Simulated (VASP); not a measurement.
# TePd (zincblende type) in VASP: further runs, part 2 of 3

VASP 6.6.1. The steps go on from the part before.

## (3) Single point, PBE (atom 1 (Pd) moved by [0.03, 0.0, 0.0] A)

INCAR reads:

```
SYSTEM = TePd
  PREC = Accurate
  ENCUT = 500
  EDIFF = 1E-6
  ISMEAR = -1
  SIGMA = 0.08
  LREAL = .FALSE.
  LASPH = .TRUE.
  NELM = 120
  ALGO = Normal
  ISIF = 2
  LWAVE = .FALSE.
  LCHARG = .FALSE.
  GGA = PE
  NBANDS = 15
  GGA_COMPAT = .FALSE.
```

KPOINTS reads:

```
regular mesh
0
G
  11 11 11
  0 0 0
```

POSCAR reads:

```
TePd
1.0
    0.0000000000      3.0253959577      3.0253959577
    3.0253959577      0.0000000000      3.0253959577
    3.0253959577      3.0253959577      0.0000000000
Pd Te
1 1
Direct
   -0.0049580287      0.0049580287      0.0049580287
    0.2500000000      0.2500000000      0.2500000000
```

Potentials or basis: VASP PAW PBE potentials, release 64 (Pd, Te).

Command:

```console
> cat potpaw_PBE.64/Pd/POTCAR potpaw_PBE.64/Te/POTCAR > POTCAR
> mpirun -np 1 vasp_std > vasp.out
```

OUTCAR:

```text
SYSTEM = TePd
   PREC = Accurate
   ENCUT = 500
   EDIFF = 1E-6
   ISMEAR = -1
   LREAL = .FALSE.
   LASPH = .TRUE.
   NELM = 120
   ISIF = 2
   GGA = PE

 ion  position               nearest neighbor table
   1  0.995  0.005  0.005-   2 2.60   2 2.60   2 2.64   2 2.64
   2  0.250  0.250  0.250-   1 2.60   1 2.60   1 2.64   1 2.64

  LATTYP: Found a face centered cubic cell.
 ALAT       =     6.0507919154

  Lattice vectors:

 A1 = (   0.0000000000,   3.0253959577,   3.0253959577)
 A2 = (   3.0253959577,   0.0000000000,   3.0253959577)
 A3 = (   3.0253959577,   3.0253959577,   0.0000000000)

Analysis of symmetry for initial positions (statically):
=====================================================================
 Subroutine PRICEL returns:
 Original cell was already a primitive cell.

 Routine SETGRP: Setting up the symmetry group for a
 face centered cubic supercell.

 Subroutine GETGRP returns: Found  4 space group operations
 (whereof  4 operations were pure point group operations)
 out of a pool of 48 trial point group operations.

The static configuration has the point symmetry C_2v.

Analysis of symmetry for dynamics (positions and initial velocities):
=====================================================================
 Subroutine PRICEL returns:
 Original cell was already a primitive cell.

 Routine SETGRP: Setting up the symmetry group for a
 face centered cubic supercell.

 Subroutine GETGRP returns: Found  4 space group operations
 (whereof  4 operations were pure point group operations)
 out of a pool of 48 trial point group operations.

The dynamic configuration has the point symmetry C_2v.

 Subroutine INISYM returns: Found  4 space group operations
 (whereof  4 operations are pure point group operations),
 and found     1 'primitive' translations

----------------------------------------------------------------------------------------

                                     Primitive cell

  volume of cell :      55.3830

  direct lattice vectors                    reciprocal lattice vectors
     0.000000000  3.025395958  3.025395958    -0.165267623  0.165267623  0.165267623
     3.025395958  0.000000000  3.025395958     0.165267623 -0.165267623  0.165267623
     3.025395958  3.025395958  0.000000000     0.165267623  0.165267623 -0.165267623

  length of vectors
     4.278555995  4.278555995  4.278555995     0.286251921  0.286251921  0.286251921

  position of ions in fractional coordinates (direct lattice)
     0.995041971  0.004958029  0.004958029
     0.250000000  0.250000000  0.250000000

  ion indices of the primitive-cell ions
   primitive index   ion index
                 1           1
                 2           2

----------------------------------------------------------------------------------------

 KPOINTS: regular mesh

Automatic generation of k-mesh.
 Grid dimensions read from file:
 generate k-points for:   11   11   11

 Generating k-lattice:

  Cartesian coordinates                     Fractional coordinates (reciprocal lattice)
    -0.015024329  0.015024329  0.015024329     0.090909091  0.000000000  0.000000000
     0.015024329 -0.015024329  0.015024329     0.000000000  0.090909091  0.000000000
     0.015024329  0.015024329 -0.015024329     0.000000000  0.000000000  0.090909091

[... 39 lines left out ...]
   number of dos      NEDOS =    301   number of ions     NIONS =      2
   total plane-waves  NPLWV =  32768
   dimension x,y,z NGX =    32 NGY =   32 NGZ =   32
   dimension x,y,z NGXF=    64 NGYF=   64 NGZF=   64
   ions per type =               1   1
   NGX,Y,Z   is equivalent  to a cutoff of  12.43, 12.43, 12.43 a.u.
   NGXF,Y,Z  is equivalent  to a cutoff of  24.87, 24.87, 24.87 a.u.
 SYSTEM =  TePd
   PREC   = accura    normal or accurate (medium, high low for compatibility)
   ISTART =      0    job   : 0-new  1-cont  2-samecut
   ICHARG =      2    charge: 1-file 2-atom 10-const
   ISPIN  =      1    spin polarized calculation?
   LNONCOLLINEAR =      F non collinear calculations
   LSORBIT =      F    spin-orbit coupling
   LASPH  =      T    aspherical Exc in radial PAW
   ENCUT  =  500.0 eV  36.75 Ry    6.06 a.u.   7.80  7.80  7.80*2*pi/ulx,y,z
   NELM   =    120;   NELMIN=  2; NELMDL= -5     # of ELM steps
   EDIFF  = 0.1E-05   stopping-criterion for ELM
   LREAL  =      F    real-space projection
   EDIFFG = 0.1E-04   stopping-criterion for IOM
   NSW    =      0    number of steps for IOM
   IBRION =     -1    ionic relax: 0-MD 1-quasi-New 2-CG
   NFREE  =      0    steps in history (QN), initial steepest desc. (CG)
   ISIF   =      2    stress and relaxation
   ISYM   =      2    0-nonsym 1-usesym 2-fastsym
   POTIM  = 0.5000    time-step for ionic-motion
   TEBEG  =    0.0;   TEEND  =   0.0 temperature during run
   PSTRESS=    0.0 pullay stress
   NELECT =      16.0000    total number of electrons
   NUPDOWN=      -1.0000    fix difference up-down
   EMIN   =  10.00;   EMAX   =-10.00  energy-range for DOS
   EFERMI =   0.00;   METHOD = LEGACY
   ISMEAR =    -1;   SIGMA  =   0.08  broadening in eV -4-tet -1-fermi 0-gaus
   EFERMI_NEDOS =   21; number of points for ismear=-14 and -15
   IALGO  =     38    algorithm
   IMIX   =      4    mixing-type and parameters
     AMIX     =   0.40;   BMIX     =  1.00
     AMIX_MAG =   1.60;   BMIX_MAG =  1.00
  volume/ion in A,a.u.               =      27.69       186.87
  Fermi-wavevector in a.u.,A,eV,Ry     =   1.082238  2.045132 15.935662  1.171238
  Thomas-Fermi vector in A             =   2.218274
   LORBIT       =      0    0 simple, 1 ext, 2 COOP (PROOUT), +10 PAW based schemes
   GGA     = PE    functional components
   LHFCALC =     F    Hartree Fock is set to
   AEXX    =    0.0000 exact exchange contribution
   IVDW    =     0    specifies the selected vdW correction
   LEPSILON=     F    determine dielectric tensor
   LRPA    =     F    only Hartree local field effects (RPA)
 non-spin polarized calculation
  energy-cutoff  :      500.00
  volume of cell :       55.38
 maximum number of plane-waves:      1419
   NGX = 15   NGY = 15   NGZ = 15

 number of electron      16.0000000 magnetization

 Free energy of the ion-electron system (eV)
  ---------------------------------------------------
  ext. energy  EPLUGINS =         0.00000000
  ---------------------------------------------------
  free energy    TOTEN  =        -8.69465990 eV

  energy without entropy =       -8.65643628  energy(sigma->0) =       -8.67554809

 E-fermi :   5.4911     XC(G=0):  -9.5722

 val. band max:        5.4876474090   @ k =   0.4545   0.1818   0.0000
 cond. band min:       5.4957155735   @ k =   0.4545  -0.3636   0.3636
 fundamental gap:      0.0080681645
 Fermi energy:         5.4910987447

 k-point     1 :       0.0000    0.0000    0.0000
  band No.  band energies     occupation
      1      -6.5548      2.00000
      2       1.1807      2.00000
      3       1.2223      2.00000
      4       1.2677      2.00000
      5       2.8797      2.00000
      6       2.8820      2.00000
      7       7.5973      0.00000
      8       7.6305      0.00000
      9       7.6661      0.00000
     10       8.3340      0.00000
     11      11.6091      0.00000
     12      11.6092      0.00000
     13      11.6122      0.00000
     14      15.1312      0.00000
[... 401 lines left out ...]
      2       0.9488      2.00000
      3       1.3878      2.00000
      4       1.4399      2.00000
      5       2.8398      2.00000
      6       2.9458      2.00000
      7       4.0516      2.00000
      8       6.2571      0.00014
      9       6.3938      0.00003
     10       9.7875      0.00000
     11      11.9380      0.00000
     12      12.7231      0.00000
     13      12.9599      0.00000
     14      15.3748      0.00000
     15      16.0925      0.00000

 [... further k-points ...]

------------------------ aborting loop because EDIFF is reached ----------------------------------------

  FORCE on cell =-STRESS in cart. coord.  units (eV):
  Direction    XX          YY          ZZ          XY          YZ          ZX
  --------------------------------------------------------------------------------------
  -------------------------------------------------------------------------------------
  Total       -0.0509299     -0.0417074     -0.0417074      0.0000000      0.2580659      0.0000000
  in kB       -1.4733518     -1.2065558     -1.2065558      0.0000000      7.4655978      0.0000000
  external PRESSURE =      -1.2954878 kB  Pullay stress =       0.0000000 kB

 VOLUME and BASIS-vectors are now :
 -----------------------------------------------------------------------------
  energy-cutoff  :      500.00
  volume of cell :       55.38
      direct lattice vectors                 reciprocal lattice vectors
     0.000000000  3.025395958  3.025395958    -0.165267623  0.165267623  0.165267623
     3.025395958  0.000000000  3.025395958     0.165267623 -0.165267623  0.165267623
     3.025395958  3.025395958  0.000000000     0.165267623  0.165267623 -0.165267623

 POSITION                                       TOTAL-FORCE (eV/Angst)
 -----------------------------------------------------------------------------------
      0.03000      3.02540      3.02540        -0.192589     -0.000000     -0.000000
      1.51270      1.51270      1.51270         0.192589      0.000000      0.000000
 -----------------------------------------------------------------------------------
    total drift:                               -0.000236      0.000001      0.000001

  FREE ENERGIE OF THE ION-ELECTRON SYSTEM (eV)
  ---------------------------------------------------
  free  energy   TOTEN  =        -8.6946599042 eV

  energy  without entropy=       -8.6564362848  energy(sigma->0) =       -8.67554809
```

OSZICAR:

```text
N       E                     dE             d eps       ncg     rms          rms(c)
DAV:   1     0.713992286602E+02    0.71399E+02   -0.63930E+03  6480   0.869E+02
DAV:   2    -0.650990266546E+01   -0.77909E+02   -0.71359E+02  7726   0.181E+02
DAV:   3    -0.876764537184E+01   -0.22577E+01   -0.22469E+01  8202   0.321E+01
DAV:   4    -0.880102069036E+01   -0.33375E-01   -0.33372E-01  9543   0.388E+00
DAV:   5    -0.880120994197E+01   -0.18925E-03   -0.18925E-03  8713   0.244E-01    0.675E+00
DAV:   6    -0.872700944168E+01    0.74201E-01   -0.38509E-01  7138   0.620E+00    0.408E+00
DAV:   7    -0.870341503577E+01    0.23594E-01   -0.92269E-02  7096   0.313E+00    0.225E+00
DAV:   8    -0.869465552055E+01    0.87595E-02   -0.29480E-02  8237   0.164E+00    0.325E-01
DAV:   9    -0.869464045866E+01    0.15062E-04   -0.71272E-04  8239   0.182E-01    0.256E-01
DAV:  10    -0.869464973020E+01   -0.92715E-05   -0.28472E-04  7418   0.102E-01    0.586E-02
DAV:  11    -0.869465398754E+01   -0.42573E-05   -0.31396E-05  8314   0.336E-02    0.165E-02
DAV:  12    -0.869465935670E+01   -0.53692E-05   -0.55116E-06  7418   0.142E-02    0.826E-03
DAV:  13    -0.869465990416E+01   -0.54746E-06   -0.67920E-07  6593   0.602E-03
   1 F= -.86946599E+01 E0= -.86755481E+01  d E =-.382236E-01
```

stdout:

```text
POSCAR found type information on POSCAR PdTe
 POSCAR found :  2 types and       2 ions
 scaLAPACK will be used
 LDA part: xc-table for (Slater+PW92), standard interpolation
 POSCAR, INCAR and KPOINTS ok, starting setup
 FFT: planning ... GRIDC
 FFT: planning ... GRID_SOFT
 FFT: planning ... GRID
 WAVECAR not read
 entering main loop
```

It took 3.3 min on 1 thread of Intel Xeon 8481C, shared host; peak memory 0.31 GiB.

Results:

```yaml
Free_energy: -8.6947 eV
Pressure: -0.1 GPa
Largest_force: 0.193 eV/Å
Band_gap_on_the_k_mesh: zero (bands 8 and 9 overlap by 3.17 eV)
```

Forces on the atoms (eV/Å):
```
Pd  -0.193  0.000  0.000
Te   0.193  0.000  0.000
```

Caveat: the cell differs from its parent crystal (atom 1 (Pd) moved by [0.03, 0.0, 0.0] A); spin-orbit coupling is left out, which moves the levels of the heavy elements.

(Continued in part 3 of 3.)

The gap in the log of VASP goes by the Fermi energy; the results here count the filled bands.